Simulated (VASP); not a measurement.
Level of theory: r2SCAN meta-GGA, VASP's PBE PAW potentials (set 64) (plane waves; VASP).

The input files of a VASP run:

**KPOINTS**
```
Automatic mesh
0
Gamma
5 5 3
0 0 0
```

### INCAR
```
! general
SYSTEM =SiO2
PREC   =Accurate
ENCUT  =520   ! plane-wave cut-off (eV)
LREAL  =F   ! projection in real space or not
LASPH  =T   ! aspherical one-centre terms

! electronic loop
EDIFF  =1E-6   ! SCF stop (eV)
NELM   =100   ! most electronic steps
ALGO   =Normal
LMIXTAU=T

! smearing
ISMEAR =0
SIGMA  =0.05   ! width (eV)

! functional
METAGGA=R2SCAN

! ions
IBRION =2
NSW    =60   ! most ionic steps
ISIF   =3   ! ions, shape and volume
EDIFFG =-0.02

! output
LWAVE  =F
LCHARG =F
```

File POSCAR:
```
SiO2
1
    2.5147115645    -4.5553866816     0.0000000000
    2.5147115645     4.5553866816     0.0000000000
    0.0000000000     0.0000000000     8.2288520188
Si O
4 8
Direct
  0.4250579566   0.7594124690   0.5626176231
  0.5749420434   0.2405875310   0.0626176231
  0.7594124690   0.4250579566   0.4373823769
  0.2405875310   0.5749420434   0.9373823769
  0.1255023027   0.6406301079   0.4511515901
  0.8744976973   0.3593698921   0.9511515901
  0.6406301079   0.1255023027   0.5488484099
  0.3593698921   0.8744976973   0.0488484099
  0.6702594478   0.3297405522   0.2500000000
  0.3297405522   0.6702594478   0.7500000000
  0.3891068278   0.3891068278   0.0000000000
  0.6108931722   0.6108931722   0.5000000000
```

POTCAR, in this order: Si O (PBE.64 set). Program: vasp_std.

The resulting files:

OSZICAR:
```
       N       E                     dE             d eps       ncg     rms          rms(c)
DAV:   1     0.423435863122E+03    0.42344E+03   -0.33345E+04  1412   0.150E+03
DAV:   2    -0.112154936391E+03   -0.53559E+03   -0.52170E+03  1793   0.346E+02
DAV:   3    -0.150896492490E+03   -0.38742E+02   -0.38597E+02  1656   0.104E+02
DAV:   4    -0.151487947220E+03   -0.59145E+00   -0.59029E+00  1656   0.138E+01
DAV:   5    -0.151501241783E+03   -0.13295E-01   -0.13290E-01  1635   0.199E+00    0.300E+01
DAV:   6    -0.127720381569E+03    0.23781E+02   -0.38530E+01  1565   0.276E+01    0.166E+01
DAV:   7    -0.116891264395E+03    0.10829E+02   -0.20837E+00  1656   0.104E+01    0.572E+00
DAV:   8    -0.126905959268E+03   -0.10015E+02   -0.47932E+00  1593   0.105E+01    0.365E+00
DAV:   9    -0.118521012148E+03    0.83849E+01   -0.25919E+00  1495   0.809E+00    0.103E+00
DAV:  10    -0.118608718004E+03   -0.87706E-01   -0.52167E-01  1460   0.492E+00    0.983E-01
DAV:  11    -0.118583755558E+03    0.24962E-01   -0.11884E-02  1656   0.767E-01    0.763E-01
DAV:  12    -0.119079979246E+03   -0.49622E+00   -0.23958E-01  1453   0.348E+00    0.251E-01
DAV:  13    -0.118991830491E+03    0.88149E-01   -0.74419E-02  1593   0.203E+00    0.326E-01
DAV:  14    -0.119044011640E+03   -0.52181E-01   -0.12369E-02  1544   0.920E-01    0.185E-01
DAV:  15    -0.119060894148E+03   -0.16883E-01   -0.19146E-02  1404   0.130E+00    0.874E-02
DAV:  16    -0.119078121549E+03   -0.17227E-01   -0.49410E-03  1418   0.561E-01    0.441E-02
DAV:  17    -0.119079723997E+03   -0.16024E-02   -0.53555E-04  1516   0.200E-01    0.329E-02
DAV:  18    -0.119081334848E+03   -0.16109E-02   -0.39329E-04  1551   0.177E-01    0.120E-02
DAV:  19    -0.119081391831E+03   -0.56982E-04   -0.63612E-05  1635   0.680E-02    0.151E-02
DAV:  20    -0.119081438722E+03   -0.46892E-04   -0.21365E-05  1600   0.417E-02    0.827E-03
DAV:  21    -0.119081452196E+03   -0.13474E-04   -0.11537E-05  1579   0.334E-02    0.485E-03
DAV:  22    -0.119081462060E+03   -0.98635E-05   -0.27824E-06  1190   0.162E-02    0.375E-03
DAV:  23    -0.119081470578E+03   -0.85182E-05   -0.27674E-06  1177   0.141E-02    0.150E-03
DAV:  24    -0.119081471193E+03   -0.61476E-06   -0.80835E-07  1080   0.642E-03
   1 F= -.11908147E+03 E0= -.11908147E+03  d E =-.119081E+03
       N       E                     dE             d eps       ncg     rms          rms(c)
DAV:   1    -0.119450759517E+03   -0.36929E+00   -0.10848E+01  1572   0.217E+01    0.528E+00
DAV:   2    -0.118961342368E+03    0.48942E+00   -0.14264E+00  1446   0.668E+00    0.114E+00
DAV:   3    -0.118945728672E+03    0.15614E-01   -0.14289E-01  1418   0.255E+00    0.464E-01
DAV:   4    -0.119007869235E+03   -0.62141E-01   -0.40889E-02  1404   0.192E+00    0.301E-01
DAV:   5    -0.119046388050E+03   -0.38519E-01   -0.27543E-02  1404   0.133E+00    0.131E-01
DAV:   6    -0.119048628992E+03   -0.22409E-02   -0.98948E-03  1586   0.962E-01    0.882E-02
DAV:   7    -0.119055938554E+03   -0.73096E-02   -0.18524E-03  1607   0.407E-01    0.443E-02
DAV:   8    -0.119056585496E+03   -0.64694E-03   -0.44149E-04  1600   0.170E-01    0.108E-02
DAV:   9    -0.119056687688E+03   -0.10219E-03   -0.10474E-04  1635   0.892E-02    0.626E-03
DAV:  10    -0.119056689212E+03   -0.15239E-05   -0.69778E-05  1593   0.722E-02    0.583E-03
DAV:  11    -0.119056764999E+03   -0.75787E-04   -0.56035E-06  1520   0.228E-02    0.295E-03
DAV:  12    -0.119056763718E+03    0.12815E-05   -0.15685E-06  1066   0.108E-02    0.217E-03
DAV:  13    -0.119056778161E+03   -0.14443E-04   -0.37307E-06  1276   0.208E-02    0.114E-03
DAV:  14    -0.119056780433E+03   -0.22719E-05   -0.38283E-07  1066   0.609E-03    0.404E-04
DAV:  15    -0.119056780327E+03    0.10559E-06   -0.93878E-08  1024   0.234E-03
   2 F= -.11905678E+03 E0= -.11905678E+03  d E =0.246909E-01
       N       E                     dE             d eps       ncg     rms          rms(c)
DAV:   1    -0.119238318851E+03   -0.18154E+00   -0.38302E+00  1537   0.127E+01    0.310E+00
DAV:   2    -0.119094339232E+03    0.14398E+00   -0.49440E-01  1565   0.388E+00    0.661E-01
DAV:   3    -0.119082309161E+03    0.12030E-01   -0.37076E-02  1558   0.106E+00    0.303E-01
DAV:   4    -0.119098661276E+03   -0.16352E-01   -0.40242E-03  1488   0.567E-01    0.205E-01
DAV:   5    -0.119091666318E+03    0.69950E-02   -0.57958E-03  1404   0.612E-01    0.787E-02
DAV:   6    -0.119097757419E+03   -0.60911E-02   -0.49701E-03  1404   0.714E-01    0.482E-02
DAV:   7    -0.119102238621E+03   -0.44812E-02   -0.11344E-03  1530   0.343E-01    0.246E-02
DAV:   8    -0.119102462228E+03   -0.22361E-03   -0.15743E-04  1558   0.104E-01    0.425E-03
DAV:   9    -0.119102492797E+03   -0.30570E-04   -0.33849E-05  1614   0.491E-02    0.310E-03
DAV:  10    -0.119102493670E+03   -0.87279E-06   -0.22833E-05  1572   0.407E-02    0.350E-03
DAV:  11    -0.119102513923E+03   -0.20253E-04   -0.27411E-06  1203   0.152E-02    0.198E-03
DAV:  12    -0.119102515785E+03   -0.18623E-05   -0.11012E-06  1010   0.886E-03    0.541E-04
DAV:  13    -0.119102515983E+03   -0.19788E-06   -0.31055E-07  1059   0.563E-03
   3 F= -.11910252E+03 E0= -.11910252E+03  d E =-.210448E-01
       N       E                     dE             d eps       ncg     rms          rms(c)
DAV:   1    -0.119102540934E+03   -0.25149E-04   -0.71053E-04  1600   0.174E-01    0.425E-02
DAV:   2    -0.119102510759E+03    0.30176E-04   -0.91746E-05  1593   0.530E-02    0.904E-03
DAV:   3    -0.119102508121E+03    0.26380E-05   -0.71892E-06  1516   0.154E-02    0.399E-03
DAV:   4    -0.119102512744E+03   -0.46229E-05   -0.11875E-06   940   0.997E-03    0.261E-03
DAV:   5    -0.119102512040E+03    0.70318E-06   -0.90542E-07   940   0.768E-03
   4 F= -.11910251E+03 E0= -.11910251E+03  d E =-.210408E-01
       N       E                     dE             d eps       ncg     rms          rms(c)
DAV:   1    -0.119102508746E+03    0.39976E-05   -0.18265E-02  1404   0.842E-01    0.625E-02
DAV:   2    -0.119102508227E+03    0.51857E-06   -0.60674E-04  1656   0.151E-01    0.359E-02
DAV:   3    -0.119102506850E+03    0.13776E-05   -0.55186E-05  1495   0.666E-02    0.194E-02
DAV:   4    -0.119102491601E+03    0.15249E-04   -0.48700E-05  1446   0.551E-02    0.541E-03
DAV:   5    -0.119102490790E+03    0.81087E-06   -0.29727E-05  1418   0.486E-02    0.409E-03
DAV:   6    -0.119102515091E+03   -0.24301E-04   -0.11180E-05  1502   0.265E-02    0.203E-03
DAV:   7    -0.119102516288E+03   -0.11966E-05   -0.66553E-07  1038   0.604E-03    0.157E-03
DAV:   8    -0.119102514875E+03    0.14131E-05   -0.28302E-07  1010   0.520E-03    0.765E-04
DAV:   9    -0.119102516279E+03   -0.14047E-05   -0.65310E-07   912   0.735E-03    0.418E-04
DAV:  10    -0.119102516600E+03   -0.32026E-06   -0.15697E-07   954   0.297E-03
   5 F= -.11910252E+03 E0= -.11910252E+03  d E =-.455927E-05
       N       E                     dE             d eps       ncg     rms          rms(c)
DAV:   1    -0.119102557396E+03   -0.41116E-04   -0.43378E-03  1404   0.410E-01    0.305E-02
DAV:   2    -0.119102557900E+03   -0.50424E-06   -0.14225E-04  1656   0.730E-02    0.175E-02
DAV:   3    -0.119102558041E+03   -0.14093E-06   -0.13300E-05  1460   0.325E-02    0.940E-03
DAV:   4    -0.119102554975E+03    0.30662E-05   -0.11236E-05  1404   0.264E-02    0.264E-03
DAV:   5    -0.119102554768E+03    0.20704E-06   -0.69359E-06  1316   0.233E-02
   6 F= -.11910255E+03 E0= -.11910255E+03  d E =-.427273E-04
```

### OUTCAR
```
------------------------ aborting loop because EDIFF is reached ----------------------------------------
  FORCE on cell =-STRESS in cart. coord.  units (eV):
  Direction    XX          YY          ZZ          XY          YZ          ZX
  --------------------------------------------------------------------------------------
  Total       -0.0353628      0.0946990      0.0447550      0.0000000      0.0000000      0.0000000
  in kB       -0.3048270      0.8163045      0.3857880      0.0000000      0.0000000      0.0000000
  external PRESSURE =       0.2990885 kB  Pullay stress =       0.0000000 kB
  volume of cell :      185.87
      direct lattice vectors                 reciprocal lattice vectors
     2.502481543 -4.535013310  0.000000000     0.199801673 -0.110253260  0.000000000
     2.502481543  4.535013310  0.000000000     0.199801673  0.110253260  0.000000000
     0.000000000  0.000000000  8.188875000     0.000000000  0.000000000  0.122116896
 POSITION                                       TOTAL-FORCE (eV/Angst)
 -----------------------------------------------------------------------------------
      2.96414      1.51568      4.60723         0.005906      0.004543     -0.008130
      2.04082     -1.51568      0.51280        -0.005906     -0.004543     -0.008130
      2.96414     -1.51568      3.58164         0.005906     -0.004543      0.008130
      2.04082      1.51568      7.67608        -0.005906      0.004543      0.008130
      1.91547      2.33507      3.69712        -0.012102     -0.010651     -0.007130
      3.08949     -2.33507      7.79155         0.012102      0.010651     -0.007130
      1.91547     -2.33507      4.49176        -0.012102      0.010651      0.007130
      3.08949      2.33507      0.39732         0.012102     -0.010651      0.007130
      2.50248     -1.54433      2.04722         0.000000      0.000155      0.000000
      2.50248      1.54433      6.14166         0.000000     -0.000155      0.000000
      1.94841      0.00000      0.00000         0.003994      0.000000      0.000000
      3.05655      0.00000      4.09444        -0.003994      0.000000      0.000000
 -----------------------------------------------------------------------------------
    total drift:                                0.000000      0.000000      0.000000
  FREE ENERGIE OF THE ION-ELECTRON SYSTEM (eV)
  ---------------------------------------------------
  free  energy   TOTEN  =      -119.1025547677 eV

  energy  without entropy=     -119.1025547677  energy(sigma->0) =     -119.10255477

 reached required accuracy - stopping structural energy minimisation
```
(Selected blocks of OUTCAR.)

**CONTCAR**
```
SiO2
   1.00000000000000
     2.5024815433033520   -4.5350133099509415    0.0000000000000000
     2.5024815433033520    4.5350133099509415    0.0000000000000000
     0.0000000000000000    0.0000000000000000    8.1888750004459485
  Si              O
     4     8
Direct
     0.4251317850091446    0.7593501644404533    0.5626209500185001
     0.5748682149908554    0.2406498355595468    0.0626209500185000
     0.7593501644404533    0.4251317850091446    0.4373790499815001
     0.2406498355595468    0.5748682149908554    0.9373790499814999
     0.1252661656715421    0.6401639493056175    0.4514805116003243
     0.8747338343284577    0.3598360506943826    0.9514805116003244
     0.6401639493056175    0.1252661656715421    0.5485194883996756
     0.3598360506943826    0.8747338343284577    0.0485194883996757
     0.6702670958230820    0.3297329041769181    0.2500000000000000
     0.3297329041769181    0.6702670958230820    0.7500000000000000
     0.3892959302919651    0.3892959302919651    0.0000000000000000
     0.6107040697080349    0.6107040697080349    0.5000000000000000
```

The structure comes from a computed database's SiO2 entry (C222_1); how it stands against other phases isn't given here. This run relaxes it. Symmetry was kept, so distortions that lower it aren't found. The start is the result of an earlier pass.
